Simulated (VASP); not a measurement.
# SnPbO2 (P4/nmm) in VASP: single point with PBE

Aim: the single point of SnPbO2 with PBE.

All numbers are computed with VASP 6.6.1; they aren't measurements. Logs are shortened: lines on timing, memory, paths and dates and some standing lists are left out, and cuts for length are marked.

## Step 1: The cell of the first run

Symmetry: P4/nmm, No. 129, tetragonal system. Conventional cell: a = 3.958 Å, b = 3.958 Å, c = 10.214 Å, α = 90.00°, β = 90.00°, γ = 90.00°. Within 3.0 Å of Sn (site symmetry 4mm) lie 4 O at 2.28 Å. Within 3.1 Å of Pb (site symmetry 4mm) lie 4 O at 2.33 Å. Within 3.0 Å of O (site symmetry -4m2) lie 4 Sn at 2.28 Å and 4 O at 2.80 Å. Within 3.1 Å of O (site symmetry -4m2) lie 4 Pb at 2.33 Å and 4 O at 2.80 Å.

## Step 2: Single point, PBE

The input, INCAR:

```
PREC = Accurate
ENCUT = 600
EDIFF = 1E-6
ISMEAR = 0
SIGMA = 0.15
LREAL = F
LASPH = T
NELM = 120
ALGO = Normal
ISIF = 2
LWAVE = F
LCHARG = F
GGA = PE
NBANDS = 50
GGA_COMPAT = F
```

The input, KPOINTS:

```
Automatic mesh
0
Gamma
  3 3 2
```

The input, POSCAR:

```
SnPbO2
1.0
    3.9579185001      0.0000000000      0.0000000000
    0.0000000000      3.9579185001      0.0000000000
    0.0000000000      0.0000000000     10.2137129476
Sn Pb O
2 2 4
Direct
    0.5000000000      0.0000000000      0.8896428035
    0.0000000000      0.5000000000      0.1103571965
    0.5000000000      0.0000000000      0.3801086755
    0.0000000000      0.5000000000      0.6198913245
    0.5000000000      0.5000000000      0.0000000000
    0.0000000000      0.0000000000      0.0000000000
    0.5000000000      0.5000000000      0.5000000000
    0.0000000000      0.0000000000      0.5000000000
```

Potentials or basis: VASP PAW PBE potentials, release 64 (Sn_d, Pb_d, O).

Run with:

```bash
cat potpaw_PBE.64/Sn_d/POTCAR potpaw_PBE.64/Pb_d/POTCAR potpaw_PBE.64/O/POTCAR > POTCAR
mpirun -np 1 vasp_std > vasp.out
```

OUTCAR:

```text
PREC = Accurate
   ENCUT = 600
   EDIFF = 1E-6
   ISMEAR = 0
   LREAL = F
   LASPH = T
   NELM = 120
   ISIF = 2
   GGA = PE

 ion  position               nearest neighbor table
   1  0.500  0.000  0.890-   5 2.28   6 2.28   5 2.28   6 2.28   2 3.59   2 3.59   2 3.59   2 3.59
                             4 3.93   4 3.93   4 3.93   4 3.93
   2  0.000  0.500  0.110-   5 2.28   6 2.28   6 2.28   5 2.28   1 3.59   1 3.59   1 3.59   1 3.59
                             3 3.93   3 3.93   3 3.93   3 3.93
   3  0.500  0.000  0.380-   7 2.33   8 2.33   7 2.33   8 2.33   4 3.72   4 3.72   4 3.72   4 3.72
                             2 3.93   2 3.93   2 3.93   2 3.93
   4  0.000  0.500  0.620-   7 2.33   8 2.33   8 2.33   7 2.33   3 3.72   3 3.72   3 3.72   3 3.72
                             1 3.93   1 3.93   1 3.93   1 3.93
   5  0.500  0.500  0.000-   1 2.28   2 2.28   1 2.28   2 2.28
   6  0.000  0.000  0.000-   1 2.28   2 2.28   2 2.28   1 2.28
   7  0.500  0.500  0.500-   3 2.33   4 2.33   3 2.33   4 2.33
   8  0.000  0.000  0.500-   3 2.33   4 2.33   4 2.33   3 2.33

  LATTYP: Found a simple tetragonal cell.
 ALAT       =     3.9579185001
 C/A-ratio  =     2.5805768733

  Lattice vectors:

 A1 = (   3.9579185001,   0.0000000000,   0.0000000000)
 A2 = (   0.0000000000,   3.9579185001,   0.0000000000)
 A3 = (   0.0000000000,   0.0000000000,  10.2137129476)

Analysis of symmetry for initial positions (statically):
=====================================================================
 Subroutine PRICEL returns:
 Original cell was already a primitive cell.

 Routine SETGRP: Setting up the symmetry group for a
 simple tetragonal supercell.

 Subroutine GETGRP returns: Found 16 space group operations
 (whereof  8 operations were pure point group operations)
 out of a pool of 16 trial point group operations.

The static configuration has the point symmetry D_2d.
 The point group associated with its full space group is D_4h.

Analysis of symmetry for dynamics (positions and initial velocities):
=====================================================================
 Subroutine PRICEL returns:
 Original cell was already a primitive cell.

 Routine SETGRP: Setting up the symmetry group for a
 simple tetragonal supercell.

 Subroutine GETGRP returns: Found 16 space group operations
 (whereof  8 operations were pure point group operations)
 out of a pool of 16 trial point group operations.

The dynamic configuration has the point symmetry D_2d.
 The point group associated with its full space group is D_4h.

 Subroutine INISYM returns: Found 16 space group operations
 (whereof  8 operations are pure point group operations),
 and found     1 'primitive' translations

----------------------------------------------------------------------------------------

                                     Primitive cell

  volume of cell :     159.9990

  direct lattice vectors                    reciprocal lattice vectors
     3.957918500  0.000000000  0.000000000     0.252658058  0.000000000  0.000000000
     0.000000000  3.957918500  0.000000000     0.000000000  0.252658058  0.000000000
     0.000000000  0.000000000 10.213712948     0.000000000  0.000000000  0.097907588

  length of vectors
     3.957918500  3.957918500 10.213712948     0.252658058  0.252658058  0.097907588

  position of ions in fractional coordinates (direct lattice)
     0.500000000  0.000000000  0.889642804
     0.000000000  0.500000000  0.110357196
     0.500000000  0.000000000  0.380108675
     0.000000000  0.500000000  0.619891325
     0.500000000  0.500000000  0.000000000
     0.000000000  0.000000000  0.000000000
     0.500000000  0.500000000  0.500000000
     0.000000000  0.000000000  0.500000000

  ion indices of the primitive-cell ions
   primitive index   ion index
                 1           1
                 2           2
                 3           3
                 4           4
                 5           5
                 6           6
                 7           7
                 8           8

----------------------------------------------------------------------------------------

 KPOINTS: Automatic mesh

Automatic generation of k-mesh.
 Grid dimensions read from file:
 generate k-points for:    3    3    2

 Generating k-lattice:

  Cartesian coordinates                     Fractional coordinates (reciprocal lattice)
     0.084219353  0.000000000  0.000000000     0.333333333  0.000000000  0.000000000
     0.000000000  0.084219353  0.000000000     0.000000000  0.333333333  0.000000000
     0.000000000  0.000000000  0.048953794     0.000000000  0.000000000  0.500000000

  Length of vectors
     0.084219353  0.084219353  0.048953794

  Shift w.r.t. Gamma in fractional coordinates (k-lattice)
     0.000000000  0.000000000  0.000000000

 Subroutine IBZKPT returns following result:
 ===========================================

 Found      6 irreducible k-points:

 Following reciprocal coordinates:
            Coordinates               Weight
  0.000000  0.000000  0.000000      1.000000
  0.333333  0.000000  0.000000      4.000000
  0.333333  0.333333  0.000000      4.000000
  0.000000  0.000000  0.500000      1.000000
  0.333333  0.000000  0.500000      4.000000
  0.333333  0.333333  0.500000      4.000000
   k-points           NKPTS =      6   k-points in BZ     NKDIM =      6   number of bands    NBANDS=     50
   number of dos      NEDOS =    301   number of ions     NIONS =      8
   total plane-waves  NPLWV =  86016
   dimension x,y,z NGX =    32 NGY =   32 NGZ =   84
   dimension x,y,z NGXF=    64 NGYF=   64 NGZF=  168
   ions per type =               2   2   4
   NGX,Y,Z   is equivalent  to a cutoff of  13.44, 13.44, 13.67 a.u.
   NGXF,Y,Z  is equivalent  to a cutoff of  26.88, 26.88, 27.34 a.u.
 SYSTEM =  unknown system
   PREC   = accura    normal or accurate (medium, high low for compatibility)
   ISTART =      0    job   : 0-new  1-cont  2-samecut
   ICHARG =      2    charge: 1-file 2-atom 10-const
   ISPIN  =      1    spin polarized calculation?
   LNONCOLLINEAR =      F non collinear calculations
   LSORBIT =      F    spin-orbit coupling
   LASPH  =      T    aspherical Exc in radial PAW
   ENCUT  =  600.0 eV  44.10 Ry    6.64 a.u.   7.90  7.90 20.40*2*pi/ulx,y,z
   NELM   =    120;   NELMIN=  2; NELMDL= -5     # of ELM steps
   EDIFF  = 0.1E-05   stopping-criterion for ELM
   LREAL  =      F    real-space projection
   EDIFFG = 0.1E-04   stopping-criterion for IOM
   NSW    =      0    number of steps for IOM
   IBRION =     -1    ionic relax: 0-MD 1-quasi-New 2-CG
   NFREE  =      0    steps in history (QN), initial steepest desc. (CG)
   ISIF   =      2    stress and relaxation
   ISYM   =      2    0-nonsym 1-usesym 2-fastsym
   POTIM  = 0.5000    time-step for ionic-motion
   TEBEG  =    0.0;   TEEND  =   0.0 temperature during run
   PSTRESS=    0.0 pullay stress
   NELECT =      80.0000    total number of electrons
   NUPDOWN=      -1.0000    fix difference up-down
   EMIN   =  10.00;   EMAX   =-10.00  energy-range for DOS
   EFERMI =   0.00;   METHOD = LEGACY
   ISMEAR =     0;   SIGMA  =   0.15  broadening in eV -4-tet -1-fermi 0-gaus
   EFERMI_NEDOS =   21; number of points for ismear=-14 and -15
   IALGO  =     38    algorithm
   IMIX   =      4    mixing-type and parameters
     AMIX     =   0.40;   BMIX     =  1.00
     AMIX_MAG =   1.60;   BMIX_MAG =  1.00
  volume/ion in A,a.u.               =      20.00       134.97
  Fermi-wavevector in a.u.,A,eV,Ry     =   1.299369  2.455451 22.971517  1.688359
  Thomas-Fermi vector in A             =   2.430637
   LORBIT       =      0    0 simple, 1 ext, 2 COOP (PROOUT), +10 PAW based schemes
   GGA     = PE    functional components
   LHFCALC =     F    Hartree Fock is set to
   AEXX    =    0.0000 exact exchange contribution
   IVDW    =     0    specifies the selected vdW correction
   LEPSILON=     F    determine dielectric tensor
   LRPA    =     F    only Hartree local field effects (RPA)
 non-spin polarized calculation
 Gauss-broadening in eV      SIGMA  =   0.15
  energy-cutoff  :      600.00
  volume of cell :      160.00
 maximum number of plane-waves:      5357
 NGX is ok and might be reduce to    32
   NGX = 15   NGY = 15   NGZ = 41

 number of electron      79.9999960 magnetization

 Free energy of the ion-electron system (eV)
  ---------------------------------------------------
  ext. energy  EPLUGINS =         0.00000000
  ---------------------------------------------------
  free energy    TOTEN  =       -44.12884369 eV

  energy without entropy =      -44.12884369  energy(sigma->0) =      -44.12884369

 E-fermi :   5.8940     XC(G=0):  -9.6714

 val. band max:        5.2218451421   @ k =   0.0000   0.0000   0.0000
 cond. band min:       6.8781728898   @ k =   0.0000   0.0000   0.5000
 fundamental gap:      1.6563277477
 Fermi energy:         5.8940330160

 k-point     1 :       0.0000    0.0000    0.0000
  band No.  band energies     occupation
      1     -16.3084      2.00000
      2     -15.9761      2.00000
      3     -15.9761      2.00000
      4     -15.9746      2.00000
      5     -15.9513      2.00000
      6     -15.9427      2.00000
[... 42 lines left out ...]
     49      11.3313      0.00000
     50      11.3313      0.00000

 k-point     2 :       0.3333    0.0000    0.0000
  band No.  band energies     occupation
      1     -16.2575      2.00000
      2     -16.0963      2.00000
      3     -15.9785      2.00000
      4     -15.9690      2.00000
      5     -15.9580      2.00000
      6     -15.9432      2.00000
[... 42 lines left out ...]
     49      11.7488      0.00000
     50      11.7691      0.00000

 k-point     3 :       0.3333    0.3333    0.0000
  band No.  band energies     occupation
      1     -16.2424      2.00000
      2     -16.1701      2.00000
      3     -15.9611      2.00000
      4     -15.9548      2.00000
      5     -15.9547      2.00000
      6     -15.9460      2.00000
[... 42 lines left out ...]
     49      10.5945      0.00000
     50      12.1260      0.00000

 k-point     4 :       0.0000    0.0000    0.5000
  band No.  band energies     occupation
      1     -16.3084      2.00000
      2     -15.9761      2.00000
      3     -15.9761      2.00000
      4     -15.9746      2.00000
      5     -15.9513      2.00000
      6     -15.9427      2.00000
[... 42 lines left out ...]
     49      12.4001      0.00000
     50      12.4348      0.00000

 k-point     5 :       0.3333    0.0000    0.5000
  band No.  band energies     occupation
      1     -16.2575      2.00000
      2     -16.0963      2.00000
      3     -15.9785      2.00000
      4     -15.9690      2.00000
      5     -15.9580      2.00000
      6     -15.9432      2.00000
[... 42 lines left out ...]
     49      11.7100      0.00000
     50      11.7246      0.00000

 k-point     6 :       0.3333    0.3333    0.5000
  band No.  band energies     occupation
      1     -16.2424      2.00000
      2     -16.1700      2.00000
      3     -15.9611      2.00000
      4     -15.9548      2.00000
      5     -15.9547      2.00000
      6     -15.9460      2.00000
[... 42 lines left out ...]
     49      11.3776      0.00000
     50      11.4858      0.00000

------------------------ aborting loop because EDIFF is reached ----------------------------------------

  FORCE on cell =-STRESS in cart. coord.  units (eV):
  Direction    XX          YY          ZZ          XY          YZ          ZX
  --------------------------------------------------------------------------------------
  -------------------------------------------------------------------------------------
  Total        0.3628541      0.3628541      0.6167233      0.0000000      0.0000000      0.0000000
  in kB        3.6335010      3.6335010      6.1756632      0.0000000      0.0000000      0.0000000
  external PRESSURE =       4.4808884 kB  Pullay stress =       0.0000000 kB

 VOLUME and BASIS-vectors are now :
 -----------------------------------------------------------------------------
  energy-cutoff  :      600.00
  volume of cell :      160.00
      direct lattice vectors                 reciprocal lattice vectors
     3.957918500  0.000000000  0.000000000     0.252658058  0.000000000  0.000000000
     0.000000000  3.957918500  0.000000000     0.000000000  0.252658058  0.000000000
     0.000000000  0.000000000 10.213712948     0.000000000  0.000000000  0.097907588

 POSITION                                       TOTAL-FORCE (eV/Angst)
 -----------------------------------------------------------------------------------
      1.97896      0.00000      9.08656         0.000000      0.000000     -0.072323
      0.00000      1.97896      1.12716         0.000000      0.000000      0.072323
      1.97896      0.00000      3.88232         0.000000      0.000000     -0.034503
      0.00000      1.97896      6.33139        -0.000000     -0.000000      0.034503
      1.97896      1.97896      0.00000        -0.000000     -0.000000      0.000000
      0.00000      0.00000      0.00000         0.000000      0.000000      0.000000
      1.97896      1.97896      5.10686         0.000000      0.000000      0.000000
      0.00000      0.00000      5.10686         0.000000     -0.000000      0.000000
 -----------------------------------------------------------------------------------
    total drift:                                0.000000      0.000000      0.000000

  FREE ENERGIE OF THE ION-ELECTRON SYSTEM (eV)
  ---------------------------------------------------
  free  energy   TOTEN  =       -44.1288436853 eV

  energy  without entropy=      -44.1288436853  energy(sigma->0) =      -44.12884369
```

Wall time 54 s (1 thread of Intel Xeon 8481C, shared host); peak memory 0.3 GiB.

Results:

* Free energy: -44.1288 eV
* Pressure: 0.4 GPa
* Largest force: 0.072 eV/Å
* Band gap on the k mesh: 1.66 eV (least direct gap 1.76 eV)

Forces in eV/Å, atoms in the order of the input:
```
Sn   0.000  0.000 -0.072
Sn   0.000  0.000  0.072
Pb   0.000  0.000 -0.035
Pb   0.000  0.000  0.035
O    0.000  0.000  0.000
O    0.000  0.000  0.000
O    0.000  0.000  0.000
O    0.000  0.000  0.000
```

Caveat: the k points lie up to 0.53 Å⁻¹ apart; spin-orbit coupling is left out, which moves the levels of the heavy elements. A k mesh can miss the band edges.
